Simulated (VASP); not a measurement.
# Si (Cmmm) in VASP: notebook, part 2 of 2

VASP 6.6.1.

**4. Single point, PBE (K type (Cmmm, No. 65); cell x1)**

INCAR reads:

```
SYSTEM = Si
  ALGO = Normal
  EDIFF = 1E-6
  ENCUT = 520
  GGA = PE
  ISIF = 2
  ISMEAR = 0
  LASPH = .True.
  LCHARG = .False.
  LREAL = .False.
  LWAVE = .False.
  NBANDS = 18
  NELM = 80
  PREC = Accurate
  SIGMA = 0.1
```

KPOINTS reads:

```
k-points
0
Gamma
  6 6 6
  0 0 0
```

POSCAR reads:

```
Si
1.0
    2.4706122450     -3.7579241904      0.0000000000
    2.4706122450      3.7579241904      0.0000000000
    0.0000000000      0.0000000000      4.9430119293
Si
5
Direct
    0.5000000000      0.0000000000      0.2530380263
    0.0000000000      0.5000000000      0.7469619737
    0.0000000000      0.5000000000      0.2530380263
    0.5000000000      0.0000000000      0.7469619737
    1.0000000000      0.0000000000      0.0000000000
```

Potentials or basis: VASP PAW PBE potentials, release 64 (Si).

The run is started by

```bash
> cat potpaw_PBE.64/Si/POTCAR > POTCAR
> mpirun -np 1 vasp_std > vasp.out
```

OUTCAR:

```text
SYSTEM = Si
   EDIFF = 1E-6
   ENCUT = 520
   GGA = PE
   ISIF = 2
   ISMEAR = 0
   LASPH = .True.
   LREAL = .False.
   NELM = 80
   PREC = Accurate

 ion  position               nearest neighbor table
   1  0.500  0.000  0.253-   4 2.44   3 2.47   3 2.47   4 2.50   5 2.57   5 2.57
   2  0.000  0.500  0.747-   3 2.44   4 2.47   4 2.47   3 2.50   5 2.57   5 2.57
   3  0.000  0.500  0.253-   2 2.44   1 2.47   1 2.47   2 2.50   5 2.57   5 2.57
   4  0.500  0.000  0.747-   1 2.44   2 2.47   2 2.47   1 2.50   5 2.57   5 2.57
   5  0.000  0.000  0.000-   1 2.57   2 2.57   3 2.57   4 2.57   2 2.57   3 2.57   1 2.57   4 2.57

  LATTYP: Found a base centered orthorhombic cell.
 ALAT       =     4.9412244900
 B/A-ratio  =     1.5210497714
 C/A-ratio  =     1.0003617402

  Lattice vectors:

 A1 = (   2.4706122450,  -3.7579241904,   0.0000000000)
 A2 = (   2.4706122450,   3.7579241904,   0.0000000000)
 A3 = (   0.0000000000,   0.0000000000,   4.9430119293)

Analysis of symmetry for initial positions (statically):
=====================================================================
 Subroutine PRICEL returns:
[... 175 lines left out ...]
  free energy    TOTEN  =       -24.49073545 eV

  energy without entropy =      -24.47916779  energy(sigma->0) =      -24.48495162

 E-fermi :   6.9488     XC(G=0):  -9.8870

 val. band max:        6.9438838807   @ k =   0.3333   0.0000   0.0000
 cond. band min:       6.9983452020   @ k =   0.5000   0.3333   0.0000
 fundamental gap:      0.0544613213
 Fermi energy:         6.9487940036

 k-point     1 :       0.0000    0.0000    0.0000
  band No.  band energies     occupation
      1      -6.3183      2.00000
      2      -0.6649      2.00000
      3      -0.0997      2.00000
      4       0.5116      2.00000
      5       0.5876      2.00000
      6       3.6499      2.00000
[... 481 lines left out ...]
      5       1.7796      2.00000
      6       2.6231      2.00000
[... 10 lines left out ...]
     17      12.5640      0.00000
     18      14.1367      0.00000

 [... further k-points ...]
[... 5 lines left out ...]
  --------------------------------------------------------------------------------------
  -------------------------------------------------------------------------------------
  Total       -0.3041894      0.1189000     -0.0274903      0.0000000      0.0000000      0.0000000
  in kB       -5.3098277      2.0754777     -0.4798622      0.0000000      0.0000000      0.0000000
  external PRESSURE =      -1.2380707 kB  Pullay stress =       0.0000000 kB

 VOLUME and BASIS-vectors are now :
 -----------------------------------------------------------------------------
  energy-cutoff  :      520.00
  volume of cell :       91.79
      direct lattice vectors                 reciprocal lattice vectors
     2.470612245 -3.757924190  0.000000000     0.202378986 -0.133052178  0.000000000
     2.470612245  3.757924190  0.000000000     0.202378986  0.133052178  0.000000000
     0.000000000  0.000000000  4.943011929     0.000000000  0.000000000  0.202305803

 POSITION                                       TOTAL-FORCE (eV/Angst)
 -----------------------------------------------------------------------------------
      1.23531     -1.87896      1.25077        -0.000000      0.000000      0.191480
      1.23531      1.87896      3.69224        -0.000000      0.000000     -0.191480
      1.23531      1.87896      1.25077        -0.000000      0.000000      0.191480
      1.23531     -1.87896      3.69224         0.000000      0.000000     -0.191480
      0.00000      0.00000      0.00000         0.000000      0.000000      0.000000
 -----------------------------------------------------------------------------------
    total drift:                               -0.000000     -0.000000      0.000000

  FREE ENERGIE OF THE ION-ELECTRON SYSTEM (eV)
  ---------------------------------------------------
  free  energy   TOTEN  =       -24.4907354467 eV

  energy  without entropy=      -24.4791677886  energy(sigma->0) =      -24.48495162
```

stdout:

```text
POSCAR found type information on POSCAR Si
 POSCAR found :  1 types and       5 ions
 scaLAPACK will be used
 LDA part: xc-table for (Slater+PW92), standard interpolation
 POSCAR, INCAR and KPOINTS ok, starting setup
 FFT: planning ... GRIDC
 FFT: planning ... GRID_SOFT
 FFT: planning ... GRID
 WAVECAR not read
 entering main loop
```

Wall time 60 s (1 thread of Intel Xeon Platinum 8259CL at 2.50GHz (Skylake/Cascade Lake), shared host); peak memory 0.23 GiB.

What came out:

| Property | Result |
| --- | --- |
| Free energy | -24.4907 eV |
| Pressure | -0.1 GPa |
| Largest force | 0.191 eV/Å |
| Band gap on the k mesh | none (metal or under the smearing width) |

Forces on the atoms (eV/Å):
```
Si   0.000  0.000  0.191
Si   0.000  0.000 -0.191
Si   0.000  0.000  0.191
Si   0.000  0.000 -0.191
Si   0.000  0.000  0.000
```

Stress tensor (GPa, compression positive):
```
-0.53  0.00  0.00
 0.00  0.21  0.00
 0.00  0.00 -0.05
```

Levels at points of the mesh, in eV from the Fermi level:
```csv
k point,band 8,band 9,band 10,band 11,band 12,band 13
"(0.00, 0.00, 0.00)",-2.84,-1.85,-1.68,0.39,1.77,1.79
"(0.50, 0.00, 0.00)",-4.07,-0.23,0.33,0.44,0.88,2.14
"(0.50, 0.50, 0.00)",-2.43,-1.24,-1.10,-0.67,1.50,2.14
"(0.00, 0.00, 0.50)",-2.89,-1.72,-1.53,-0.51,0.17,0.24
"(0.50, 0.00, 0.50)",-1.42,0.55,0.57,0.74,0.83,2.77
"(0.50, 0.50, 0.50)",-3.94,0.48,0.71,2.19,3.57,3.75
```

**5. Single point, PBE**

INCAR reads:

```
  PREC = Accurate
  ENCUT = 520
  EDIFF = 1E-6
  ISMEAR = 0
  SIGMA = 0.1
  LREAL = F
  LASPH = T
  NELM = 60
  ALGO = Normal
  ISIF = 2
  LWAVE = F
  LCHARG = F
  GGA = PE
  NBANDS = 18
```

KPOINTS reads:

```
regular mesh
0
Gamma
  6 6 6
```

POSCAR reads:

```
Si
1.0
    2.3018570250     -3.4867597018      0.0035350340
    2.3005354736      3.4859075889     -0.0028385415
   -0.0014660324      0.0033568488      5.0995314918
Si
5
Direct
    0.5242710194     -0.1243023750      0.2537519435
   -0.1243345911      0.5242631177      0.7462847654
   -0.1243261571      0.5244516913      0.2536046231
    0.5242451035     -0.1245028965      0.7463536101
    1.2001446254      0.2000904625      0.0000050580
```

The run is started by

```bash
> cat potpaw_PBE.64/Si/POTCAR > POTCAR
> mpirun -np 1 vasp_std > vasp.out
```

It took 1.7 min on 1 thread of Intel Xeon Platinum 8259CL at 2.50GHz (Skylake/Cascade Lake), shared host; peak memory 0.25 GiB.

It converged, with:

```yaml
Free_energy: -25.0732 eV
Pressure: -0.1 GPa
Largest_force: 0.004 eV/Å
Band_gap_on_the_k_mesh: none (metal or under the smearing width)
```

Forces in eV/Å, atoms in the order of the input:
```
Si   0.000 -0.001  0.002
Si   0.000  0.001 -0.003
Si   0.000  0.001  0.004
Si   0.001 -0.001 -0.003
Si   0.000  0.000  0.000
```

Levels at points of the mesh, in eV from the Fermi level:
```csv
k point,band 8,band 9,band 10,band 11,band 12,band 13
"(0.00, 0.00, 0.00)",-2.30,-1.58,-0.67,-0.30,-0.28,1.08
"(0.50, 0.00, 0.00)",-3.31,-1.34,0.52,0.69,1.11,3.01
"(0.00, 0.50, 0.00)",-3.31,-1.35,0.52,0.69,1.11,3.01
"(0.50, 0.50, 0.00)",-3.50,-2.19,-1.60,0.44,0.59,3.58
"(0.00, 0.00, 0.50)",-2.48,-2.36,-1.58,-1.49,-1.43,-0.53
"(0.50, 0.00, 0.50)",-2.30,0.19,0.47,0.98,2.11,2.43
"(0.00, 0.50, 0.50)",-2.31,0.19,0.47,0.98,2.10,2.43
"(0.50, 0.50, 0.50)",-3.77,0.39,0.81,1.56,2.40,3.84
```

**6. Summary**

```tsv
cell	k mesh	mesh quality	gap on the mesh (eV)	pressure (GPa)	largest force (eV/Å)
as given	4 × 4 × 4	coarse	none	-10.7	0.08
the structure that the rattled K type (Cmmm, No. 65) fell into	6 × 6 × 4	not flagged	none	0.0	0.04
K type (Cmmm, No. 65); cell x1	6 × 6 × 6	not flagged	none	-0.1	0.19
K type (Cmmm, No. 65); cell x1, atoms moved at random (sigma 0.1 Å) and cell strained at random (1.5 %), then relaxed without symmetry	6 × 6 × 6	not flagged	none	-0.1	-
```

Alike in all rows: task single point; level PBE; potentials or basis VASP PAW PBE potentials, release 64 (Si); no spin polarisation; cutoff (eV) 520; smearing gaussian 0.1 eV.

Caveats: some runs use coarse meshes.

Total energies depend on the potentials used, so only differences within one code and one set of settings carry meaning.
